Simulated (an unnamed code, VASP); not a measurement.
## Cross-check of PtSe2 between VASP and the unnamed code

One calculation is typed for both programs; each brings its own data sets. How far apart do they land? The cell is taken from a series of runs on this material, whose earlier steps may have relaxed, scaled, displaced or heated it; both programs get it as it stands.

Main program and level: unnamed code; plane waves, with VASP 6.6.1 beside it; PBEsol.

**1. Starting point**

The cell holds 3 atoms: 1 Pt and 2 Se. Cell: a = 3.703 Å, b = 3.703 Å, c = 28.400 Å, α = 90.0°, β = 90.0°, γ = 120.0°. Vacuum lies along c.

**2. VASP: single point, PBEsol**

A single point takes one fixed geometry, so differences don't come from the geometry; what else differs is listed under the comparison.

Lines of VASP's logs that name or quote its potential files are left out.

The input, INCAR:

```
SYSTEM = PtSe2
PREC = Accurate
ENCUT = 400
EDIFF = 1E-06
NELM = 120
ISMEAR = 0
SIGMA = 0.01
LREAL = .FALSE.
ALGO = Normal
GGA = PS
NBANDS = 17
LASPH = .TRUE.
LORBIT = 11
LWAVE = .FALSE.
LCHARG = .FALSE.
ISIF = 2
LDIPOL = .TRUE.
IDIPOL = 3
DIPOL = 0.5 0.5 0.5
LVHAR = .TRUE.
GGA_COMPAT = .FALSE.
EFERMI = MIDGAP
NELMDL = -8
KPAR = 2
```

The input, POSCAR:

```
PtSe2
1.0
    3.7031659121      0.0000000000      0.0000000000
   -1.8515829560      3.2070357543      0.0000000000
    0.0000000000      0.0000000000     28.4000000000
Pt Se
1 2
Direct
    0.0000000000      0.0000000000      0.5000000000
    0.3333333333      0.6666666667      0.5454944555
    0.6666666667      0.3333333333      0.4545055445
```

The input, KPOINTS:

```
Automatic mesh
0
Gamma
18 18 1
0 0 0
```

PAW data sets: Pt and Se (PBE family, release 64).

The run is started by

```console
$ mpirun -np 2 vasp_std
```

Numbers of over 12 decimals in the logs are rounded to 6 here.

Log:

```text
[banner, memory and clock lines left out]
running    2 mpi-ranks, on    1 nodes
 distrk:  each k-point on    1 cores,    2 groups
 distr:  one band on    1 cores,    1 groups

 POSCAR found type information on POSCAR PtSe
 POSCAR found :  2 types and       3 ions
|                                                                             |
|               ----> ADVICE to this user running VASP <----                  |
|                                                                             |
|     You enforced a specific xc type in the INCAR file but a different       |
|     [... a line on the potential file left out ...]
|     I HOPE YOU KNOW WHAT YOU ARE DOING!                                     |
|                                                                             |

 LDA part: xc-table for (Slater+PW92), standard interpolation
 POSCAR, INCAR and KPOINTS ok, starting setup
 FFT: planning ... GRIDC
 FFT: planning ... GRID_SOFT
 FFT: planning ... GRID
 WAVECAR not read
 entering main loop
       N       E                     dE             d eps       ncg     rms          rms(c)
DAV:   1     0.163502646225E+03    0.16350E+03   -0.61316E+03  1258   0.745E+02
DAV:   2     0.220697139805E+01   -0.16130E+03   -0.15154E+03  2044   0.150E+02
DAV:   3    -0.164302296534E+02   -0.18637E+02   -0.18508E+02  1685   0.660E+01
DAV:   4    -0.167063134159E+02   -0.27608E+00   -0.27565E+00  1618   0.956E+00
DAV:   5    -0.167115614669E+02   -0.52481E-02   -0.52468E-02  1799   0.121E+00
DAV:   6    -0.167116916315E+02   -0.13016E-03   -0.13016E-03  1796   0.179E-01
DAV:   7    -0.167116960784E+02   -0.44469E-05   -0.44470E-05  1884   0.292E-02
DAV:   8    -0.167116962111E+02   -0.13267E-06   -0.13265E-06  1491   0.407E-03    0.131E+01
DAV:   9    -0.159982300865E+02    0.71347E+00   -0.49743E+00  1434   0.202E+01    0.693E+00
DAV:  10    -0.158511525005E+02    0.14708E+00   -0.14917E+00  1431   0.117E+01    0.321E+00
DAV:  11    -0.157830609791E+02    0.68092E-01   -0.13356E-01  1609   0.368E+00    0.698E-01
DAV:  12    -0.157803785806E+02    0.26824E-02   -0.28672E-02  1726   0.133E+00    0.214E-01
DAV:  13    -0.157804772846E+02   -0.98704E-04   -0.11263E-03  1506   0.227E-01    0.213E-01
DAV:  14    -0.157805585400E+02   -0.81255E-04   -0.62889E-05  1710   0.691E-02    0.210E-01
[...]
DAV:  20    -0.157806080520E+02   -0.22041E-04   -0.15146E-04  1551   0.550E-02    0.590E-02
DAV:  21    -0.157806147498E+02   -0.66977E-05   -0.14581E-05  1480   0.209E-02    0.268E-02
DAV:  22    -0.157806242174E+02   -0.94676E-05   -0.52152E-06  1565   0.112E-02    0.878E-03
DAV:  23    -0.157806341282E+02   -0.99108E-05   -0.16270E-06  1220   0.625E-03    0.189E-03
DAV:  24    -0.157806440175E+02   -0.98892E-05   -0.97503E-07  1260   0.460E-03    0.667E-03
DAV:  25    -0.157806467795E+02   -0.27620E-05   -0.31525E-07  1366   0.277E-03    0.228E-03
DAV:  26    -0.157806494734E+02   -0.26940E-05   -0.80217E-07  1338   0.434E-03    0.413E-03
DAV:  27    -0.157806504135E+02   -0.94009E-06   -0.15573E-07  1363   0.228E-03
   1 F= -.15780650E+02 E0= -.15780650E+02  d E =0.000000E+00
```

From OUTCAR (step 2):

```text
ion  position               nearest neighbor table
   1  0.000  0.000  0.500-   2 2.50   3 2.50   2 2.50   3 2.50   3 2.50   2 2.50
   2  0.333  0.667  0.545-   1 2.50   1 2.50   1 2.50
   3  0.667  0.333  0.455-   1 2.50   1 2.50   1 2.50

  LATTYP: Found a hexagonal cell.
 ALAT       =     3.7031659121
 C/A-ratio  =     7.6691135839

 Subroutine GETGRP returns: Found 12 space group operations
 (whereof 12 operations were pure point group operations)

The static configuration has the point symmetry D_3d.

 Found     37 irreducible k-points:

   k-points           NKPTS =     37   k-points in BZ     NKDIM =     37   number of bands    NBANDS=     17

   dimension x,y,z NGX =    24 NGY =   24 NGZ =  192
   dimension x,y,z NGXF=    48 NGYF=   48 NGZF=  384

   ENCUT  =  400.0 eV  29.40 Ry    5.42 a.u.   6.04  6.04 46.31*2*pi/ulx,y,z

   NELECT =      22.0000    total number of electrons

 k-points in reciprocal lattice and weights: Automatic mesh
   0.00000000  0.00000000  0.00000000       0.003
   0.05555556 -0.00000000  0.00000000       0.019
   0.11111111 -0.00000000  0.00000000       0.019
   0.16666667 -0.00000000  0.00000000       0.019
   0.22222222 -0.00000000  0.00000000       0.019
   0.27777778  0.00000000  0.00000000       0.019
   0.33333333  0.00000000  0.00000000       0.019
   0.38888889  0.00000000  0.00000000       0.019
   0.44444444 -0.00000000  0.00000000       0.019
[...]
0.33333333  0.27777778  0.00000000       0.037
   0.33333333  0.33333333  0.00000000       0.006

 dipolmoment           0.000000      0.000000      0.000000 electrons x Angstroem

 average (electrostatic) potential at core
       1 -77.6590       2 -61.6197       3 -61.6197

 E-fermi :  -3.0499

 k-point     1 :       0.0000    0.0000    0.0000
  band No.  band energies     occupation
    ...
      7      -6.6912      2.00000
      8      -4.9649      2.00000
      9      -4.3605      2.00000
     10      -3.7496      2.00000
     11      -3.7496      2.00000
     12      -0.6570      0.00000
     13      -0.6570      0.00000
     14       0.8980      0.00000
     15       1.4826      0.00000
     16       1.8427      0.00000
    ...

 k-point     2 :       0.0556   -0.0000    0.0000
  band No.  band energies     occupation
    ...
      7      -6.7177      2.00000
      8      -5.0914      2.00000
      9      -4.2959      2.00000
     10      -3.7685      2.00000
     11      -3.7462      2.00000
     12      -0.9229      0.00000
     13      -0.7158      0.00000
     14       1.0246      0.00000
     15       1.5990      0.00000
     16       2.0162      0.00000
    ...

 k-point     3 :       0.1111   -0.0000    0.0000
  band No.  band energies     occupation
    ...
      7      -6.7858      2.00000
      8      -5.3982      2.00000
      9      -4.1268      2.00000
     10      -3.8206      2.00000
     11      -3.7557      2.00000
     12      -1.4914      0.00000
     13      -0.8562      0.00000
     14       1.3400      0.00000
     15       1.7812      0.00000
     16       2.1825      0.00000
    ...

  Total        0.0004042      0.0004042      0.0548872      0.0000000      0.0000000     -0.0000000
  in kB        0.0019202      0.0019202      0.2607274      0.0000000      0.0000000     -0.0000000
  external PRESSURE =       0.0881893 kB  Pullay stress =       0.0000000 kB

  energy-cutoff  :      400.00
  volume of cell :      337.28
      direct lattice vectors                 reciprocal lattice vectors
     3.703165912  0.000000000  0.000000000     0.270039211  0.155907211  0.000000000
    -1.851582956  3.207035754  0.000000000     0.000000000  0.311814422  0.000000000
     0.000000000  0.000000000 28.400000000     0.000000000  0.000000000  0.035211268

 POSITION                                       TOTAL-FORCE (eV/Angst)
 -----------------------------------------------------------------------------------
      0.00000      0.00000     14.20000        -0.000000      0.000000      0.000000
     -0.00000      2.13802     15.49204        -0.000000      0.000000      0.032727
      1.85158      1.06901     12.90796         0.000000     -0.000000     -0.032727
 -----------------------------------------------------------------------------------
    total drift:                               -0.000000     -0.000000      0.000000

  FREE ENERGIE OF THE ION-ELECTRON SYSTEM (eV)
  ---------------------------------------------------
  free  energy   TOTEN  =       -15.7806504135 eV

  energy  without entropy=      -15.7806504135  energy(sigma->0) =      -15.78065041

 vacuum level on the upper side and lower side of the slab         1.994         1.994

 total charge
# of ion       s       p       d       tot
------------------------------------------
    1        0.684   0.727   8.015   9.426
    2        1.477   2.251   0.061   3.789
    3        1.477   2.251   0.061   3.789
--------------------------------------------------
tot          3.638   5.229   8.136  17.004

[... 3 further parts left out ...]
```

**3. The unnamed code: single point, PBEsol**

The unnamed code runs on its PAW soft_1 files.

The same cell, functional and mesh now go to the unnamed code, which takes its cutoff from its data sets.

The input, input.yaml:

```yaml
crystal:
  lattice:
    - [3.7031659121, 0.0, 0.0]
    - [-1.851582956, 3.2070357543, 0.0]
    - [0.0, 0.0, 28.4]
  atoms:
    - { symbol: Pt, position: [0.0, 0.0, 0.5] }
    - { symbol: Se, position: [0.3333333333, 0.6666666667, 0.5454944555] }
    - { symbol: Se, position: [0.6666666667, 0.3333333333, 0.4545055445] }
  periodic: [true, true, false]
kpoints:
  mp_grid: { grid: [18, 18, 1] }
hamiltonian:
  xc: pbesol
  pseudopotentials: { kind: paw, paw: { folder: soft_1 }, xc_functional: pbe }
scf:
  occupations: { method: fixed }
  n_extra_bands: 31
output:
  optics: { e_range: [0, 12], de: 0.05, sigma: 0.1 }
```

The run is started by

```console
$ dft run input.yaml --threads 3 --pin off --max-ram 92160MiB --backend cuda --events-out ev --progress --plain --runs-dir out --devices 1 --max-vram 13GiB
```

Log:

```text
scf.n_extra_bands = 31 over 25 filled bands (N_el = 50.0): the run solves 56 bands
GPUs: using 1 of 1 available (devices: 1).
Engine: dft, x86_64-unknown-linux-gnu
Pseudopotentials: kind: paw
Pseudopotential: Pt, paw, valence charge 18, recommended cutoff 420 eV (normal), soft_1/Pt.paw
Pseudopotential: Se, paw, valence charge 16, recommended cutoff 420 eV (normal), soft_1/Se.paw
Functional definition: PBEsol
  exchange = pbesol_x
  correlation = pbesol_c
device memory: the entry about to start is reckoned to put 6.0 GiB on a device that reports 34.9 GiB free (of which the cap on the GPU budget leaves the run 13.0 GiB)
GPU FFT provider: cuFFT
GPU libraries: cuBLAS 13.8.2, cuFFT 12.4.0, cuSOLVER 12.3.4
Crystal: 3 atoms, lattice volume = 337.284 Å³
Basis set: ecut = 420 eV, 6635 PW (Γ)
Bands: 56, of which v1, the nominal top of the filled ones, is band 25 counted from 1 (24 counted from 0)
Symmetry: 12 space group operations
Space group: P-3m1 (ITA 164), of the structure as read, at distance tolerance 7.0e-5 Å
k-points: 37 of 324
Non-local potential: Pt, projectors of the file, l = 0: 3, l = 1: 2, l = 2: 2, l = 3: 1
Non-local potential: Se, projectors of the file, l = 0: 2, l = 1: 2, l = 2: 3, l = 3: 1
PAW form: soft (Blöchl's): semilocal exchange-correlation on the pseudo side does not see the compensation charge
PAW frozen core: Pt, regenerated for the run's functional, and the local potential with it (the file was generated under x = pbe(κ = 0.804, μ = 0.219515), c = pbe(β = 0.066725))
PAW frozen core: Se, regenerated for the run's functional, and the local potential with it (the file was generated under x = pbe(κ = 0.804, μ = 0.219515), c = pbe(β = 0.066725))
PAW one-centre angular grid: Pt, 590 points (default); XC on 64 Gauss nodes
PAW one-centre angular grid: Se, 590 points (default); XC on 64 Gauss nodes
Initial density: superposition of atomic densities (neutral atoms: chi_scale 0, normalization atom)
Initial wavefunctions: pseudopotential atomic-orbital guess
GPU buffer pool allocated for 120000 grid points (all kernels)
GPU transforms: local potential and band sums: pruned to the plane-wave sphere, on 25×25×192
Functional: x = pbesol(κ = 0.804, μ = 0.123457), c = pbesol(β = 0.046)
SCF iter   1: F=—  HF=-23235.816088 eV  |F-HF|=—  |Δ(HF+E_count)|=         —  Δρ=3.51e-2  dr2=4.50e0  ethr=3.10e-3  ⟨swp⟩=6.1  Hψ=7678  notcnv=0  defer=1064
preconditioner: auto → Resta (q_TF=auto, 1.985 Å⁻¹)  ε∞=1.4  [insulator: Δε(μ)=1.620 eV  Ē_g=15.988 eV  n_scr=34 (ndim 8)  ℏωp=9.5 eV  f_vac=0.778  ε∞_Penn≈1.4  vacuum switching on, ρ_ref=1.9e-2 e/Å³]
SCF iter   2: F=—  HF=-23235.977026 eV  |F-HF|=—  |Δ(HF+E_count)|=   1.61e-1  Δρ=2.73e-2  dr2=5.27e0  ethr=3.10e-3  ⟨swp⟩=4.4  Hψ=4028  notcnv=0  defer=1069
SCF iter   3: F=—  HF=-23234.949937 eV  |F-HF|=—  |Δ(HF+E_count)|=    1.03e0  Δρ=8.86e-3  dr2=9.86e-2  ethr=3.10e-3  ⟨swp⟩=3.2  Hψ=3343  notcnv=0  defer=1071
SCF iter   4: F=—  HF=-23234.923259 eV  |F-HF|=—  |Δ(HF+E_count)|=   2.67e-2  Δρ=1.33e-3  dr2=2.26e-3  ethr=1.97e-4  ⟨swp⟩=3.1  Hψ=3252  notcnv=0  defer=1073
SCF iter   5: F=—  HF=-23234.922815 eV  |F-HF|=—  |Δ(HF+E_count)|=   4.44e-4  Δρ=2.78e-4  dr2=1.45e-4  ethr=4.52e-6  ⟨swp⟩=3.9  Hψ=2822  notcnv=0  defer=1073
SCF iter   6: F=—  HF=-23234.922729 eV  |F-HF|=—  |Δ(HF+E_count)|=   8.57e-5  Δρ=6.77e-5  dr2=1.26e-5  ethr=2.91e-7  ⟨swp⟩=3.4  Hψ=2517  notcnv=0  defer=1073
SCF iter   7: F=—  HF=-23234.922729 eV  |F-HF|=—  |Δ(HF+E_count)|=   2.16e-7  Δρ=1.65e-5  dr2=7.28e-7  ethr=2.52e-8  ⟨swp⟩=3.0  Hψ=2161  notcnv=0  defer=1072
SCF iter   8: F=—  HF=-23234.923003 eV  |F-HF|=—  |Δ(HF+E_count)|=   2.74e-4  Δρ=3.20e-6  dr2=3.08e-8  ethr=1.46e-9  ⟨swp⟩=3.1  Hψ=3297  notcnv=0  defer=1072
SCF iter   9: F=—  HF=-23234.923003 eV  |F-HF|=—  |Δ(HF+E_count)|=   3.90e-9  Δρ=7.04e-7  dr2=3.99e-9  ethr=6.16e-11  ⟨swp⟩=3.5  Hψ=2780  notcnv=0  defer=1072
SCF iter  10: F=—  HF=-23234.923003 eV  |F-HF|=—  |Δ(HF+E_count)|=   1.21e-9  Δρ=1.05e-7  dr2=3.53e-11  ethr=7.97e-12  ⟨swp⟩=3.0  Hψ=1772  notcnv=0  defer=1072
SCF iter  11: F=—  HF=-23234.923003 eV  |F-HF|=—  |Δ(HF+E_count)|=  2.55e-11  Δρ=3.60e-8  dr2=1.46e-11  ethr=1.00e-12  ⟨swp⟩=32.2  Hψ=26517  notcnv=0
SCF iter  12: F=-23234.923003 eV  HF=-23234.923003 eV  |F-HF|=8.73e-11  |Δ(HF+E_count)|=  7.28e-12  Δρ=1.39e-8  dr2=1.84e-12  ethr=1.00e-12  ⟨swp⟩=2.3  Hψ=3034  notcnv=0
SCF 1 converged in 12 iterations: F = -23234.923003 eV  dr2 = 1.84e-12
  greatest PAW one-centre occupation: 1.000 electrons in one spin orbital (limit 2), on the Pt atom at site 0 (counted from 0), in its partial waves of l = 0
device memory: the entry about to start is reckoned to put 0.1 GiB on a device that reports 33.4 GiB free (of which the cap on the GPU budget leaves the run 13.0 GiB)
Optics k sum: 0 of 37 k-points
Optics k sum: 2 of 37 k-points
[...]
Optics k sum: 37 of 37 k-points
device memory: the entry about to start is reckoned to put 0.1 GiB on a device that reports 53.2 GiB free (of which the cap on the GPU budget leaves the run 13.0 GiB)
SCF converged after 12 iterations
Free energy (F): -23234.923003 eV
Harris-Foulkes:  -23234.923003 eV  (|F-HF|=8.73e-11)
Internal energy: -23234.923003 eV  (E = F + TS)
E sigma→0 (E₀):  -23234.923003 eV
Fermi energy:    -5.739977 eV
--- Per-component energies (eV) ---
  E_band       = -1853.011705
  E_kinetic    = 817.386986
  E_local      = -117400.005871  (includes V_loc(G=0)·N_el)
  E_nonlocal   = -497.848440
  E_hartree    = 58189.226640
  E_xc         = -399.679545
  E_vxc        = -450.903513  (∫ρ·V_xc dr)
  E_paw        = -13519.153080  (= ΣΔE_a)
  E_vpaw       = -700.094760  (= ΣTr[D̂ρ^β])
  E_aug_tail   = 0.000393  (compensation charges beyond the density's cutoff)
  E_ewald      = 49572.845979
  E_core_change = 2.303935  (= ΣΔE_core)
  E_smearing   = -0.000000  (= −TS)
  E_closure    = 0.000000  (closes the sum)
  Σ components = -23234.923003   (vs F -23234.923003, Δ=0.00e0)
--- Band table (eV; the first three rows and the last of 37) ---
  k-point 0: bands = [... 21 lower, -6.9580, -6.3512, -5.7436, -5.7436, -2.6496, -2.6496, -1.0974 (-1.0976°), -0.5027 (-0.5047°), ... 27 higher]
  k-point 1: bands = [... 21 lower, -7.0847, -6.2866, -5.7615, -5.7400, -2.9150, -2.7083, -0.9709 (-0.9712°), -0.3868 (-0.3912°), ... 27 higher]
  k-point 2: bands = [... 21 lower, -7.3913, -6.1181, -5.8119, -5.7487, -3.4821, -2.8483, -0.6555 (-0.6561°), -0.2051 (-0.2120°), ... 27 higher]
  k-point 36: bands = [... 21 lower, -8.3428, -8.0426, -6.7190, -6.7190, -3.8925, -3.8925, 0.4836, 2.5064, ... 27 higher]
  ° read free of the cell's end (the report's vacuum.weakly_bound_levels)
  °? not known for the slab's own: over its row's bound_up_to_ev there, or no deeper under its free states than its continued_xc_part_ev in size
```

The job ended after 36 s (1 × NVIDIA H100 80GB HBM3 (shared by up to 6 runs) with 3 threads of AMD EPYC 7R13 (Zen 3), shared host; peak memory 1.7 GiB).

The column dr2 measures how far the density is from self-consistency, as an energy; F and HF (Harris–Foulkes) agree once it is small.

**4. Side by side**

Known differences besides the potentials themselves: fixed occupations in the unnamed code, narrow Gaussian smearing in VASP; the unnamed code cuts the interaction across the vacuum, VASP repeats the sheet with a dipole correction (LDIPOL); the data sets hold 50 valence electrons in the unnamed code (on its PAW soft_1 files) and 22 in VASP; the cutoff is 420 eV in the unnamed code and 400 eV in VASP; the unnamed code makes its cores anew for this functional, VASP keeps those of its PBE data sets. Total energies have different zeros and are not compared.

Both answers:

| quantity | unnamed code | VASP | difference |
| --- | --- | --- | --- |
| gap on the k mesh (eV) | 1.401 | 1.393 | +0.008 |

A gap on the mesh is an upper bound, since the band edges may lie between its points; neither run holds spin-orbit coupling, which can move the band edges of a compound of Pt. Where the cell holds vacuum, a pressure given here is an average over it and none of the material.

**5. Outcome**

```
difference in gap on the k mesh (single point, PBEsol) : 0.0080 eV
```

The difference in gap on the k mesh is 0.0080 eV (single point, PBEsol), within the 0.08 eV picked in this series as the mark of a large difference. The data sets hold unlike numbers of valence electrons (50 in the unnamed code and 22 in VASP), so part of the differences may come from the potentials. Such differences can come from data sets, numerical settings and the points named under the comparisons, not from the functional's error against experiment.

[Lines on the potential files, build, host, timing and source positions are cut from VASP's logs without a mark.]

[Logs are printed without paths, hosts, clocks, repeated set-up lines and the standing remarks that a program may print on its own settings, such as how far it seeks lower states.]

[Hosts, paths, dates, database ids (printed as entryN), source tags and the programs' standing remarks are cut or masked in the printed files.]

[VASP runs that did not converge can be left out without a line of their own.]
